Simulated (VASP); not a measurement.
Method: PBEsol GGA, VASP's PBE PAW potentials (set 64) (plane waves; VASP 6.6.1).

Input for VASP

**KPOINTS**
```
Automatic mesh
0
Gamma
5 3 1
0 0 0
```

INCAR:
```
# general
SYSTEM =SnTe(110) slab
PREC   =Normal
ENCUT  =400
LREAL  =.False.   # projection in real space or not
LASPH  =.True.   # aspherical one-centre terms

# electronic loop
EDIFF  =1E-6   # SCF stop (eV)
NELM   =100   # most electronic steps
NELMIN =4
ALGO   =Normal   # blocked Davidson
LMAXMIX=4   # l cut-off of mixed one-centre charges

# smearing
ISMEAR =0   # Gaussian
SIGMA  =0.05   # width (eV)

# functional
GGA    =PS

# output
LWAVE  =.False.
LCHARG =.False.
LORBIT =11   # lm-projected
LVHAR  =.True.

# other
LDIPOL =.True.
IDIPOL =3
DIPOL  =0.5 0.5 0.5
```

### POSCAR
```
SnTe(110) slab
1
    4.4445095747     0.0000000000     0.0000000000
    0.0000000000     6.2854855177     0.0000000000
    0.0000000000     0.0000000000    28.2516114402
Sn Te
6 6
Direct
  0.0000000000   0.0000000000   0.3096886141
  0.5000000000   0.5000000000   0.3706058697
  0.0000000000   0.0000000000   0.4690518485
  0.5000000000   0.5000000000   0.5309481515
  0.0000000000   0.0000000000   0.6293941303
  0.5000000000   0.5000000000   0.6903113859
  0.5000000000   0.0000000000   0.3809304226
  0.0000000000   0.5000000000   0.2996968421
  0.5000000000   0.0000000000   0.5415156319
  0.0000000000   0.5000000000   0.4584843681
  0.5000000000   0.0000000000   0.7003031579
  0.0000000000   0.5000000000   0.6190695774
```

POTCAR, in this order: Sn_d Te (PBE.64 set). Program: vasp_std. Read from the step before: WAVECAR.

The resulting files:

File OSZICAR:
```
       N       E                     dE             d eps       ncg     rms          rms(c)
DAV:   1    -0.490063803354E+02   -0.49006E+02   -0.39425E-05  1120   0.272E-02    0.105E-02
DAV:   2    -0.490063764568E+02    0.38786E-05   -0.14230E-05   856   0.173E-02    0.600E-03
DAV:   3    -0.490063762241E+02    0.23268E-06   -0.24292E-06   744   0.553E-03    0.432E-03
DAV:   4    -0.490063761450E+02    0.79119E-07   -0.33278E-07   584   0.254E-03
   1 F= -.49006376E+02 E0= -.49006376E+02  d E =-.166564E-10
```

**OUTCAR**
```
------------------------ aborting loop because EDIFF is reached ----------------------------------------
  FORCE on cell =-STRESS in cart. coord.  units (eV):
  Direction    XX          YY          ZZ          XY          YZ          ZX
  --------------------------------------------------------------------------------------
  Total       -1.4491505     -2.1233909      0.2336778      0.0000000      0.0000000      0.0000000
  in kB       -2.9418341     -4.3105693      0.4743753      0.0000000      0.0000000      0.0000000
  external PRESSURE =      -2.2593427 kB  Pullay stress =       0.0000000 kB
  volume of cell :      789.23
      direct lattice vectors                 reciprocal lattice vectors
     4.444509575  0.000000000  0.000000000     0.224996703  0.000000000  0.000000000
     0.000000000  6.285485518  0.000000000     0.000000000  0.159096699  0.000000000
     0.000000000  0.000000000 28.251611440     0.000000000  0.000000000  0.035396211
 POSITION                                       TOTAL-FORCE (eV/Angst)
 -----------------------------------------------------------------------------------
      0.00000      0.00000      8.74920         0.000000      0.000000     -0.003689
      2.22225      3.14274     10.47021         0.000000      0.000000     -0.019382
      0.00000      0.00000     13.25147         0.000000      0.000000     -0.016466
      2.22225      3.14274     15.00014         0.000000      0.000000      0.016466
      0.00000      0.00000     17.78140         0.000000      0.000000      0.019382
      2.22225      3.14274     19.50241         0.000000      0.000000      0.003689
      2.22225      0.00000     10.76190         0.000000      0.000000     -0.004939
      0.00000      3.14274      8.46692         0.000000      0.000000     -0.018092
      2.22225      0.00000     15.29869         0.000000      0.000000     -0.014591
      0.00000      3.14274     12.95292         0.000000      0.000000      0.014591
      2.22225      0.00000     19.78469         0.000000      0.000000      0.018092
      0.00000      3.14274     17.48971         0.000000      0.000000      0.004939
 -----------------------------------------------------------------------------------
    total drift:                                0.000000     -0.000000      0.000000
  FREE ENERGIE OF THE ION-ELECTRON SYSTEM (eV)
  ---------------------------------------------------
  free  energy   TOTEN  =       -49.0063761450 eV

  energy  without entropy=      -49.0063761450  energy(sigma->0) =      -49.00637614

 total charge

# of ion       s       p       d       tot
------------------------------------------
    1        1.349   0.769   9.969  12.088
    2        1.353   0.774   9.987  12.114
    3        1.353   0.762   9.984  12.098
    4        1.353   0.762   9.984  12.098
    5        1.353   0.774   9.987  12.114
    6        1.349   0.769   9.969  12.088
    7        1.383   1.955   0.032   3.370
    8        1.392   1.959   0.022   3.372
    9        1.389   1.951   0.030   3.370
   10        1.389   1.951   0.030   3.370
   11        1.392   1.959   0.022   3.372
   12        1.383   1.955   0.032   3.370
--------------------------------------------------
tot         16.440  16.338  60.047  92.825
```
(Selected blocks of OUTCAR.)

### OUTCAR
```
 val. band max:        0.6454478811   @ k =   0.2000   0.3333   0.0000

 cond. band min:       1.0965115251   @ k =   0.0000   0.3333   0.0000


 Fermi energy:         0.8707989327

 k-point     1 :       0.0000    0.0000    0.0000
  band No.  band energies     occupation
      1     -20.8309      2.00000
      2     -20.8309      2.00000
      3     -20.8242      2.00000
      4     -20.8242      2.00000
      5     -20.7864      2.00000
      6     -20.7864      2.00000
      7     -20.7834      2.00000
      8     -20.7834      2.00000
      9     -20.7735      2.00000
     10     -20.7735      2.00000
     11     -20.7631      2.00000
     12     -20.7572      2.00000
     13     -20.7544      2.00000
     14     -20.7496      2.00000
     15     -20.7452      2.00000
     16     -20.7441      2.00000
     17     -20.7428      2.00000
     18     -20.7399      2.00000
     19     -20.7338      2.00000
     20     -20.7312      2.00000
     21     -20.5402      2.00000
     22     -20.5402      2.00000
     23     -20.5156      2.00000
     24     -20.5156      2.00000
     25     -20.5119      2.00000
     26     -20.5119      2.00000
     27     -20.5097      2.00000
     28     -20.5097      2.00000
     29     -20.4969      2.00000
     30     -20.4969      2.00000
     31     -11.6592      2.00000
     32     -11.3491      2.00000
     33     -10.9256      2.00000
     34     -10.2261      2.00000
     35     -10.0297      2.00000
     36      -9.9996      2.00000
     37      -6.5023      2.00000
     38      -6.1701      2.00000
     39      -5.8180      2.00000
     40      -5.5974      2.00000
     41      -4.9188      2.00000
     42      -4.3761      2.00000
     43      -4.1328      2.00000
     44      -3.9879      2.00000
     45      -3.4942      2.00000
     46      -2.5193      2.00000
     47      -2.2922      2.00000
     48      -2.1767      2.00000
     49      -2.0930      2.00000
     50      -1.6258      2.00000
     51      -1.5109      2.00000
...
```

Unless said otherwise, spin-orbit coupling is left out, though it shifts the bands of the heavy elements here.

The cell is a thin slab with vacuum, built from SnTe (rock salt, which distorts at low temperature): (110) face.
